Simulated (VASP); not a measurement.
The input files of a VASP run:

**POSCAR**
```
Rh
1
    0.0000000000     1.9000000000     1.9000000000
    1.9000000000     0.0000000000     1.9000000000
    1.9000000000     1.9000000000     0.0000000000
Rh
1
Direct
  0.0000000000   0.0000000000   0.0000000000
```

File KPOINTS:
```
Automatic mesh
0
Gamma
12 12 12
0 0 0
```

**INCAR**
```
SYSTEM = Rh
PREC = Accurate
ENCUT = 400
EDIFF = 1E-6
NELM = 100
ALGO = Normal
LREAL = .FALSE.
LASPH = .TRUE.
ISMEAR = 1
SIGMA = 0.1
LMAXMIX = 4
LWAVE = .FALSE.
LCHARG = .FALSE.
ISIF = 2
METAGGA = R2SCAN
LEPSILON = .TRUE.
```

POTCAR, in this order: Rh_pv (PBE.64 set). Program: vasp_std.

What happens when VASP runs on this input?

There is a fault: LEPSILON was set with a meta-GGA. VASP stops with an error: You have switched on METAGGA and linear-response routines. This combination is currently not supported. If you have selected LEPSILON=.TRUE., you can try using LCALCEPS=.TRUE. instead. In all other cases, VASP will stop. SOOO sorry... ----> I REFUSE TO CONTINUE WITH THIS SICK JOB ... BYE!!! <----

### standard output
```
 POSCAR found type information on POSCAR Rh
 POSCAR found :  1 types and       1 ions
 Reading from existing POTCAR
 Reading from existing POTCAR

 -----------------------------------------------------------------------------
|                                                                             |
|               ----> ADVICE to this user running VASP <----                  |
|                                                                             |
|     You enforced a specific xc type in the INCAR file but a different       |
|     type was found in the POTCAR file.                                      |
|     I HOPE YOU KNOW WHAT YOU ARE DOING!                                     |
|                                                                             |
 -----------------------------------------------------------------------------

 LDA part: xc-table for (None), standard interpolation
 POSCAR, INCAR and KPOINTS ok, starting setup
 WAVECAR not read
 entering main loop
       N       E                     dE             d eps       ncg     rms          rms(c)
DAV:   1     0.767246889540E+02    0.76725E+02   -0.84212E+03  1611   0.122E+03
DAV:   2    -0.278851150713E+02   -0.10461E+03   -0.10043E+03  1635   0.355E+02
DAV:   3    -0.291209312711E+02   -0.12358E+01   -0.12202E+01  1869   0.444E+01
DAV:   4    -0.291287248089E+02   -0.77935E-02   -0.77926E-02  1795   0.358E+00
DAV:   5    -0.291288717170E+02   -0.14691E-03   -0.14690E-03  1932   0.425E-01    0.129E+01
DAV:   6    -0.241376872113E+02    0.49912E+01   -0.50256E+00  1632   0.344E+01    0.264E+00
DAV:   7    -0.241388501996E+02   -0.11630E-02   -0.72685E-02  1758   0.411E+00    0.176E+00
DAV:   8    -0.241382173974E+02    0.63280E-03   -0.78571E-03  1713   0.111E+00    0.345E-01
DAV:   9    -0.241382288198E+02   -0.11422E-04   -0.98088E-04  1830   0.429E-01    0.320E-02
DAV:  10    -0.241382782889E+02   -0.49469E-04   -0.20650E-04  1737   0.196E-01    0.407E-02
DAV:  11    -0.241382633917E+02    0.14897E-04   -0.21577E-05  1800   0.692E-02    0.115E-03
DAV:  12    -0.241382632130E+02    0.17872E-06   -0.39770E-07  1140   0.832E-03
   1 F= -.24138263E+02 E0= -.24138378E+02  d E =0.343920E-03

 -----------------------------------------------------------------------------
|                                                                             |
|     EEEEEEE  RRRRRR   RRRRRR   OOOOOOO  RRRRRR      ###     ###     ###     |
|     E        R     R  R     R  O     O  R     R     ###     ###     ###     |
|     E        R     R  R     R  O     O  R     R     ###     ###     ###     |
|     EEEEE    RRRRRR   RRRRRR   O     O  RRRRRR       #       #       #      |
|     E        R   R    R   R    O     O  R   R                               |
|     E        R    R   R    R   O     O  R    R      ###     ###     ###     |
|     EEEEEEE  R     R  R     R  OOOOOOO  R     R     ###     ###     ###     |
|                                                                             |
|     You have switched on METAGGA and linear-response routines. This         |
|     combination is currently not supported. If you have selected            |
|     LEPSILON=.TRUE., you can try using LCALCEPS=.TRUE. instead. In all      |
|     other cases, VASP will stop. SOOO sorry...                              |
|                                                                             |
|       ---->  I REFUSE TO CONTINUE WITH THIS SICK JOB ... BYE!!! <----       |
|                                                                             |
 -----------------------------------------------------------------------------
```

To mend it, drop LEPSILON: Rh is a metal and has no finite static dielectric constant to compute. For an insulator, use a GGA with LEPSILON, or finite fields (LCALCEPS) with the meta-GGA. The plain static run on this cell (PBE GGA, plane waves, VASP's PBE PAW potentials (set 64)) converges, and its OSZICAR ends with
```
   1 F= -.72530696E+01 E0= -.72531532E+01  d E =0.250918E-03
```

The compound is Rh in the fcc structure. The cell was not relaxed at this level.
